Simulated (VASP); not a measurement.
Level of theory: PBE GGA with D3 dispersion (Becke-Johnson damping), VASP's PBE PAW potentials (set 64) (plane waves; VASP).

The input files of a VASP run:

**POSCAR**
```
WSe2 slab of WSe2/Ti
1.0
  5.6811260000   0.0000000000   0.0000000000
 -2.8405630000   4.9200000000   0.0000000000
  0.0000000000   0.0000000000  18.3436800000
W Se
3 6
direct
  0.3333330000   0.0000000000   0.5000000000
  0.6666670000   0.6666670000   0.5000000000
  1.0000000000   0.3333330000   0.5000000000
  0.3333330000   0.3333330000   0.5911400000
  0.3333330000   0.3333330000   0.4088600000
  0.6666670000   0.0000000000   0.5911400000
  0.6666670000   0.0000000000   0.4088600000
  0.0000000000   0.6666670000   0.5911400000
  1.0000000000   0.6666670000   0.4088600000
```

### INCAR
```
! general
SYSTEM  = WSe2 slab of WSe2/Ti
PREC    = Normal
ENCUT   = 350
LREAL   = Auto
LASPH   = T   ! aspherical one-centre terms
SYMPREC = 1E-4

! electronic loop
EDIFF   = 1E-5
NELM    = 100   ! most electronic steps
NELMIN  = 4
ALGO    = Normal
LMAXMIX = 6

! smearing
ISMEAR  = 0   ! Gaussian
SIGMA   = 0.05

! functional
GGA     = PE   ! PBE
IVDW    = 12

! ions
IBRION  = 2   ! conjugate gradients
NSW     = 70   ! most ionic steps
ISIF    = 2
EDIFFG  = -0.03   ! ionic stop

! output
LWAVE   = T
LCHARG  = F

! other
LDIPOL  = T
IDIPOL  = 3
DIPOL   = 0.5 0.5 0.5
```

KPOINTS:
```
Automatic mesh
0
G
  5 5 1
```

POTCAR, in this order: W Se (PBE.64 set). Program: vasp_std.

The run wrote:

File OSZICAR:
```
       N       E                     dE             d eps       ncg     rms          rms(c)
DAV:   1     0.362865853834E+03    0.36287E+03   -0.15792E+04   320   0.942E+02
DAV:   2    -0.180926977837E+02   -0.38096E+03   -0.37491E+03   480   0.217E+02
DAV:   3    -0.666340686168E+02   -0.48541E+02   -0.48378E+02   392   0.896E+01
DAV:   4    -0.679810410104E+02   -0.13470E+01   -0.13442E+01   440   0.174E+01
DAV:   5    -0.680259975191E+02   -0.44957E-01   -0.44927E-01   480   0.267E+00    0.397E+01
DAV:   6    -0.656493337290E+02    0.23767E+01   -0.15527E+01   480   0.148E+01    0.162E+01
DAV:   7    -0.652457399693E+02    0.40359E+00   -0.75062E+00   456   0.113E+01    0.918E+00
DAV:   8    -0.649670662318E+02    0.27867E+00   -0.11727E+00   464   0.497E+00    0.106E+00
DAV:   9    -0.649637332417E+02    0.33330E-02   -0.14212E-01   480   0.158E+00    0.381E-01
DAV:  10    -0.649594058136E+02    0.43274E-02   -0.20079E-02   440   0.598E-01    0.302E-01
DAV:  11    -0.649588975106E+02    0.50830E-03   -0.27279E-03   456   0.244E-01    0.959E-02
DAV:  12    -0.649581677008E+02    0.72981E-03   -0.33596E-03   424   0.218E-01    0.373E-02
DAV:  13    -0.649584029803E+02   -0.23528E-03   -0.40209E-04   416   0.825E-02    0.418E-02
DAV:  14    -0.649586546839E+02   -0.25170E-03   -0.79083E-05   400   0.361E-02    0.151E-02
DAV:  15    -0.649587244166E+02   -0.69733E-04   -0.17567E-05   312   0.128E-02    0.116E-02
DAV:  16    -0.649588397952E+02   -0.11538E-03   -0.40167E-05   328   0.206E-02    0.113E-02
DAV:  17    -0.649589137435E+02   -0.73948E-04   -0.66046E-06   280   0.101E-02    0.127E-02
DAV:  18    -0.649589904964E+02   -0.76753E-04   -0.34928E-06   280   0.568E-03    0.255E-03
DAV:  19    -0.649590420715E+02   -0.51575E-04   -0.35996E-06   288   0.584E-03    0.225E-03
DAV:  20    -0.649590685133E+02   -0.26442E-04   -0.30985E-06   280   0.486E-03    0.158E-03
DAV:  21    -0.649590705210E+02   -0.20077E-05   -0.44285E-07   272   0.303E-03
   1 F= -.68020298E+02 E0= -.68020298E+02  d E =-.680203E+02
       N       E                     dE             d eps       ncg     rms          rms(c)
DAV:   1    -0.649714488854E+02   -0.12380E-01   -0.61994E-01   328   0.335E+00    0.402E-01
DAV:   2    -0.649743493120E+02   -0.29004E-02   -0.37671E-02   400   0.902E-01    0.466E-01
DAV:   3    -0.649743289898E+02    0.20322E-04   -0.67490E-04   472   0.126E-01    0.395E-01
DAV:   4    -0.649742497391E+02    0.79251E-04   -0.51257E-04   464   0.100E-01    0.127E-01
DAV:   5    -0.649742404585E+02    0.92806E-05   -0.11513E-04   448   0.473E-02    0.335E-02
DAV:   6    -0.649742402168E+02    0.24164E-06   -0.22596E-05   320   0.221E-02
   2 F= -.68028241E+02 E0= -.68028241E+02  d E =-.794365E-02
       N       E                     dE             d eps       ncg     rms          rms(c)
DAV:   1    -0.649757652113E+02   -0.15248E-02   -0.27104E-02   320   0.700E-01    0.765E-02
DAV:   2    -0.649759024628E+02   -0.13725E-03   -0.17331E-03   400   0.190E-01    0.867E-02
DAV:   3    -0.649758981844E+02    0.42783E-05   -0.30059E-05   328   0.288E-02    0.751E-02
DAV:   4    -0.649758908113E+02    0.73732E-05   -0.15942E-05   256   0.193E-02
   3 F= -.68028415E+02 E0= -.68028415E+02  d E =-.811725E-02
```

OUTCAR:
```
------------------------ aborting loop because EDIFF is reached ----------------------------------------
 Edisp (eV)   -3.05252
  FORCE on cell =-STRESS in cart. coord.  units (eV):
  Direction    XX          YY          ZZ          XY          YZ          ZX
  --------------------------------------------------------------------------------------
  Total      -0.12096    -0.12096    -0.34017     0.00000     0.00000     0.00000
  in kB      -0.37797    -0.37797    -1.06298     0.00000     0.00000     0.00000
  external pressure =       -0.61 kB  Pullay stress =        0.00 kB
  volume of cell :      512.73
      direct lattice vectors                 reciprocal lattice vectors
     5.681126000  0.000000000  0.000000000     0.176021444  0.101626016  0.000000000
    -2.840563000  4.920000000  0.000000000     0.000000000  0.203252033  0.000000000
     0.000000000  0.000000000 18.343680000     0.000000000  0.000000000  0.054514688
 POSITION                                       TOTAL-FORCE (eV/Angst)
 -----------------------------------------------------------------------------------
      1.89371      0.00000      9.17184         0.000000      0.000000     -0.000000
      1.89371      3.28000      9.17184        -0.000000      0.000000     -0.000000
     -0.94685      1.64000      9.17184        -0.000000     -0.000000     -0.000000
      0.94685      1.64000     10.85656        -0.000000     -0.000000      0.001002
      0.94685      1.64000      7.48712         0.000000     -0.000000     -0.001002
      3.78742      0.00000     10.85656        -0.000000      0.000000      0.001002
      3.78742      0.00000      7.48712         0.000000      0.000000     -0.001002
     -1.89371      3.28000     10.85656        -0.000000      0.000000      0.001002
     -1.89371      3.28000      7.48712        -0.000000      0.000000     -0.001002
 -----------------------------------------------------------------------------------
    total drift:                                0.000019      0.000032     -0.000002
  FREE ENERGIE OF THE ION-ELECTRON SYSTEM (eV)
  ---------------------------------------------------
  free  energy   TOTEN  =       -68.0284148310 eV

  energy  without entropy=      -68.0284148310  energy(sigma->0) =      -68.02841483

 reached required accuracy - stopping structural energy minimisation
```
(Selected blocks of OUTCAR.)

File CONTCAR:
```
WSe2 slab of WSe2/Ti
   1.00000000000000
     5.6811259999999999    0.0000000000000000    0.0000000000000000
    -2.8405629999999999    4.9199999999999999    0.0000000000000000
     0.0000000000000000    0.0000000000000000   18.3436799999999991
  W               Se
     3     6
Direct
     0.3333330000000032    0.0000000000000000    0.5000000000000000
     0.6666669999999968    0.6666669999999968    0.5000000000000000
     0.0000000000000000    0.3333330000000032    0.5000000000000000
     0.3333330000000032    0.3333330000000032    0.5918420759773412
     0.3333330000000032    0.3333330000000032    0.4081579240226588
     0.6666669999999968    0.0000000000000000    0.5918420759773412
     0.6666669999999968    0.0000000000000000    0.4081579240226588
     0.0000000000000000    0.6666669999999968    0.5918420759773412
     0.0000000000000000    0.6666669999999968    0.4081579240226588
```

File OUTCAR:
```
 val. band max:       -1.4808706017   @ k =   0.0000   0.0000   0.0000

 cond. band min:       0.1956392141   @ k =   0.0000   0.0000   0.0000


 Fermi energy:        -1.2304759488

 k-point     1 :       0.0000    0.0000    0.0000
  band No.  band energies     occupation
      1     -16.2988      2.00000
      2     -15.1031      2.00000
      3     -13.9945      2.00000
      4     -13.9945      2.00000
      5     -13.8694      2.00000
      6     -13.8694      2.00000
      7      -7.7244      2.00000
      8      -6.8917      2.00000
      9      -6.8917      2.00000
     10      -6.7668      2.00000
     11      -6.7668      2.00000
     12      -5.8809      2.00000
     13      -5.8808      2.00000
     14      -5.2221      2.00000
     15      -5.2221      2.00000
     16      -4.8275      2.00000
     17      -4.8275      2.00000
     18      -3.8775      2.00000
     19      -3.8775      2.00000
     20      -3.7748      2.00000
     21      -3.7748      2.00000
     22      -3.7435      2.00000
     23      -2.6383      2.00000
     24      -2.6383      2.00000
     25      -1.9263      2.00000
     26      -1.4809      2.00000
     27      -1.4809      2.00000
     28       0.1956      0.00000
     29       0.1956      0.00000
     30       1.2761      0.00000
     31       1.2762      0.00000
     32       1.5357      0.00000

 k-point     2 :       0.2000   -0.0000    0.0000
  band No.  band energies     occupation
      1     -16.1022      2.00000
      2     -14.9952      2.00000
      3     -14.2094      2.00000
      4     -14.1148      2.00000
      5     -13.9854      2.00000
      6     -13.9423      2.00000
      7      -7.4679      2.00000
      8      -7.3201      2.00000
      9      -7.0237      2.00000
     10      -6.7612      2.00000
     11      -6.6101      2.00000
     12      -5.5436      2.00000
     13      -5.4748      2.00000
     14      -4.9308      2.00000
     15      -4.9268      2.00000
     16      -4.8100      2.00000
...
```

Unless said otherwise, spin-orbit coupling is left out, though it shifts the bands of the heavy elements here.

The cell is a single layer of WSe2 (from the 2H crystal) with vacuum and no Ti, in a √3×√3 supercell held at fixed size. The K points of the primitive cell fold onto Γ here, so the band edges printed at Γ are those of K in the primitive cell.
